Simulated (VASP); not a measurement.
# LuP (P4/nmm) in VASP: notebook, part 2 of 2

VASP 6.6.1.

## Step 3: Relaxation of shape and atoms at fixed volume, PBEsol (18.54 Å³/atom)

This run uses another cell than the first one, of 18.54 Å³/atom.

File INCAR:

```
SYSTEM = LuP
ALGO = Normal
EDIFF = 1E-6
EDIFFG = -0.01
ENCUT = 600
GGA = PS
IBRION = 2
ISIF = 4
ISMEAR = 0
LASPH = .TRUE.
LCHARG = .FALSE.
LREAL = .FALSE.
LWAVE = .FALSE.
NELM = 100
NSW = 60
PREC = Accurate
SIGMA = 0.05
```

File KPOINTS:

```
k-points
0
G
  6 6 10
  0 0 0
```

File POSCAR:

```
LuP
1.0
    4.7474072052      0.0000000000      0.0000000000
    0.0000000000      4.7474072052      0.0000000000
    0.0000000000      0.0000000000      3.2910413771
Lu P
2 2
Direct
    0.5000000000      0.0000000000      0.4233244274
    0.0000000000      0.5000000000      0.5766755726
    0.0000000000      0.0000000000      0.0000000000
    0.5000000000      0.5000000000      0.0000000000
```

Potentials or basis: VASP PAW PBE potentials, release 64 (Lu, P).

Launch:

```bash
> cat potpaw_PBE.64/Lu/POTCAR potpaw_PBE.64/P/POTCAR > POTCAR
> mpirun -np 1 vasp_std > vasp.out
```

OUTCAR:

```text
SYSTEM = LuP
   EDIFF = 1E-6
   EDIFFG = -0.01
   ENCUT = 600
   GGA = PS
   IBRION = 2
   ISIF = 4
   ISMEAR = 0
   LASPH = .TRUE.
   LREAL = .FALSE.
   NELM = 100
   NSW = 60
   PREC = Accurate

 ion  position               nearest neighbor table
   1  0.500  0.000  0.423-   3 2.75   4 2.75   4 2.75   3 2.75   4 3.04   3 3.04   3 3.04   4 3.04
                             2 3.39   2 3.39   2 3.39   2 3.39
   2  0.000  0.500  0.577-   3 2.75   4 2.75   3 2.75   4 2.75   3 3.04   3 3.04   4 3.04   4 3.04
                             1 3.39   1 3.39   1 3.39   1 3.39
   3  0.000  0.000  0.000-   1 2.75   2 2.75   2 2.75   1 2.75   2 3.04   2 3.04   1 3.04   1 3.04

   4  0.500  0.500  0.000-   1 2.75   2 2.75   1 2.75   2 2.75   2 3.04   1 3.04   2 3.04   1 3.04

  LATTYP: Found a simple tetragonal cell.
 ALAT       =     4.7474072052
 C/A-ratio  =     0.6932292165

  Lattice vectors:

 A1 = (   4.7474072052,   0.0000000000,   0.0000000000)
 A2 = (   0.0000000000,   4.7474072052,   0.0000000000)
 A3 = (   0.0000000000,   0.0000000000,   3.2910413771)

Analysis of symmetry for initial positions (statically):
=====================================================================
 Subroutine PRICEL returns:
 Original cell was already a primitive cell.

 Routine SETGRP: Setting up the symmetry group for a
 simple tetragonal supercell.

 Subroutine GETGRP returns: Found 16 space group operations
 (whereof  8 operations were pure point group operations)
 out of a pool of 16 trial point group operations.

The static configuration has the point symmetry D_2d.
 The point group associated with its full space group is D_4h.

Analysis of symmetry for dynamics (positions and initial velocities):
=====================================================================
 Subroutine PRICEL returns:
 Original cell was already a primitive cell.

[... 138 lines left out ...]
   LHFCALC =     F    Hartree Fock is set to
   AEXX    =    0.0000 exact exchange contribution
   IVDW    =     0    specifies the selected vdW correction
   LEPSILON=     F    determine dielectric tensor
   LRPA    =     F    only Hartree local field effects (RPA)
 conjugate gradient relaxation of ions
 non-spin polarized calculation
 Gauss-broadening in eV      SIGMA  =   0.05
  energy-cutoff  :      600.00
  volume of cell :       74.17
 maximum number of plane-waves:      2501
 NGX is ok and might be reduce to    40
   NGX = 19   NGY = 19   NGZ = 13

--------------------------------------- Ionic step        1  -------------------------------------------

 number of electron      59.9999990 magnetization

 Free energy of the ion-electron system (eV)
  ---------------------------------------------------
  ext. energy  EPLUGINS =         0.00000000
  ---------------------------------------------------
  free energy    TOTEN  =       -25.61088716 eV

  energy without entropy =      -25.60908856  energy(sigma->0) =      -25.60998786

------------------------ aborting loop because EDIFF is reached ----------------------------------------

  FORCE on cell =-STRESS in cart. coord.  units (eV):
  Direction    XX          YY          ZZ          XY          YZ          ZX
  --------------------------------------------------------------------------------------
  -------------------------------------------------------------------------------------
  Total        1.2027501      1.2027501      1.0472962      0.0000000      0.0000000      0.0000000
  in kB       25.9800308     25.9800308     22.6221450      0.0000000      0.0000000      0.0000000
  external PRESSURE =      24.8607356 kB  Pullay stress =       0.0000000 kB
[... 139 lines left out ...]
--------------------------------------- Ionic step        5  -------------------------------------------

 number of electron      59.9999978 magnetization

 Free energy of the ion-electron system (eV)
  ---------------------------------------------------
  ext. energy  EPLUGINS =         0.00000000
  ---------------------------------------------------
  free energy    TOTEN  =       -25.61198186 eV

  energy without entropy =      -25.60989156  energy(sigma->0) =      -25.61093671

 E-fermi :   5.5800     XC(G=0): -11.8311

 val. band max:        5.5501514161   @ k =   0.3333   0.3333   0.4000
 cond. band min:       5.5866946332   @ k =   0.0000   0.0000   0.1000
 fundamental gap:      0.0365432171
 Fermi energy:         5.5800120560

 k-point     1 :       0.0000    0.0000    0.0000
  band No.  band energies     occupation
      1     -50.5017      2.00000
      2     -50.4747      2.00000
      3     -21.3767      2.00000
      4     -21.3767      2.00000
      5     -21.0717      2.00000
      6     -21.0717      2.00000
[... 925 lines left out ...]
     35      10.2580      0.00000
     36      10.2580      0.00000

 [... further k-points ...]

------------------------ aborting loop because EDIFF is reached ----------------------------------------

  FORCE on cell =-STRESS in cart. coord.  units (eV):
  Direction    XX          YY          ZZ          XY          YZ          ZX
  --------------------------------------------------------------------------------------
  -------------------------------------------------------------------------------------
  Total        1.0393340      1.0393340      1.0809639      0.0000000      0.0000000      0.0000000
  in kB       22.4501572     22.4501572     23.3493854      0.0000000      0.0000000      0.0000000
  external PRESSURE =      22.7498999 kB  Pullay stress =       0.0000000 kB
[... 19 lines left out ...]
  FREE ENERGIE OF THE ION-ELECTRON SYSTEM (eV)
  ---------------------------------------------------
  free  energy   TOTEN  =       -25.6119818646 eV

  energy  without entropy=      -25.6098915569  energy(sigma->0) =      -25.61093671

 reached required accuracy - stopping structural energy minimisation
```

OSZICAR:

```text
N       E                     dE             d eps       ncg     rms          rms(c)
DAV:   1     0.394720842164E+03    0.39472E+03   -0.24962E+04  6136   0.573E+03
DAV:   2     0.290483723640E+02   -0.36567E+03   -0.35419E+03  5176   0.680E+02
[... 40 lines left out ...]
DAV:   2    -0.256128568425E+02   -0.10053E-01   -0.15339E-01  5408   0.282E+00    0.246E-01
DAV:   3    -0.256121668409E+02    0.69000E-03   -0.71327E-03  7276   0.102E+00    0.115E-01
DAV:   4    -0.256119528952E+02    0.21395E-03   -0.15786E-03  7004   0.576E-01    0.258E-02
DAV:   5    -0.256119802522E+02   -0.27357E-04   -0.39736E-04  5784   0.175E-01    0.111E-02
DAV:   6    -0.256119815430E+02   -0.12908E-05   -0.33774E-05  6444   0.685E-02    0.539E-03
DAV:   7    -0.256119818646E+02   -0.32156E-06   -0.33334E-06  4168   0.162E-02
   5 F= -.25611982E+02 E0= -.25610937E+02  d E =-.497661E-03
```

CONTCAR:

```text
LuP
   1.00000000000000
     4.7508825169616644    0.0000000000000000    0.0000000000000000
     0.0000000000000000    4.7508825169616644    0.0000000000000000
     0.0000000000000000    0.0000000000000000    3.2862282875367903
  Lu              P
     2     2
Direct
     0.5000000000000000    0.0000000000000000    0.4289484849584190
     0.0000000000000000    0.5000000000000000    0.5710515150415811
     0.0000000000000000    0.0000000000000000    0.0000000000000000
     0.5000000000000000    0.5000000000000000    0.0000000000000000

  0.00000000E+00  0.00000000E+00  0.00000000E+00
  0.00000000E+00  0.00000000E+00  0.00000000E+00
  0.00000000E+00  0.00000000E+00  0.00000000E+00
  0.00000000E+00  0.00000000E+00  0.00000000E+00
```

Run time: 4.4 min. Hardware: 1 thread of Intel Xeon 6975P-C (Granite Rapids), shared host; peak memory 0.33 GiB.

Results:

```yaml
Free_energy: -25.6120 eV
Energy_gained_by_relaxing: 0.3 meV/atom
Ionic_steps: 5
Pressure_after_relaxing: 2.3 GPa
Largest_force_after_relaxing: 0.006 eV/Å
Band_gap_on_the_k_mesh: zero (bands 30 and 31 overlap by 0.47 eV)
```

Forces in eV/Å, atoms in the order of the input:
```
Lu   0.000  0.000  0.006
Lu   0.000  0.000 -0.006
P    0.000  0.000  0.000
P    0.000  0.000  0.000
```

Stress tensor (GPa, compression positive):
```
2.25 0.00 0.00
0.00 2.25 0.00
0.00 0.00 2.33
```

The path:
```
step  energy change (eV)  largest force (eV/Å)  pressure (GPa)  volume (Å³)
   1              0.0000                0.0500            2.49        74.17
   2             -0.0004                0.0408            2.40        74.17
   3             -0.0006                0.0264            2.36        74.17
   4             -0.0008                0.0202            2.31        74.17
   5             -0.0011                0.0057            2.27        74.17
```

Final structure:
```yaml
crystal:
  lattice:
    - [4.75088, 0.00000, 0.00000]
    - [0.00000, 4.75088, 0.00000]
    - [0.00000, 0.00000, 3.28623]
  atoms:
    - { symbol: Lu, position: [0.50000, 0.00000, 0.42895] }
    - { symbol: Lu, position: [0.00000, 0.50000, 0.57105] }
    - { symbol: P, position: [0.00000, 0.00000, 0.00000] }
    - { symbol: P, position: [0.50000, 0.50000, 0.00000] }
```

Levels at points of the mesh, in eV from the Fermi level:
| k point | band 28 | band 29 | band 30 | band 31 | band 32 | band 33 |
| --- | --- | --- | --- | --- | --- | --- |
| (0.00, 0.00, 0.00) | -0.96 | -0.71 | 0.14 | 0.14 | 0.74 | 1.39 |
| (0.50, 0.00, 0.00) | -2.86 | -0.31 | -0.31 | 1.08 | 1.08 | 2.95 |
| (0.50, 0.50, 0.00) | -1.23 | -0.46 | -0.46 | 0.49 | 0.49 | 3.94 |
| (0.00, 0.00, 0.50) | -4.67 | -1.13 | -1.13 | 0.72 | 3.77 | 3.77 |
| (0.50, 0.00, 0.50) | -3.38 | -1.35 | -1.35 | 1.40 | 1.40 | 1.86 |
| (0.50, 0.50, 0.50) | -3.42 | -1.17 | -1.17 | 0.85 | 0.85 | 2.19 |

Caveat: the PAW data sets were made with another functional, which shifts forces and pressure a little; spin-orbit coupling is left out, which moves the levels of the heavy elements.
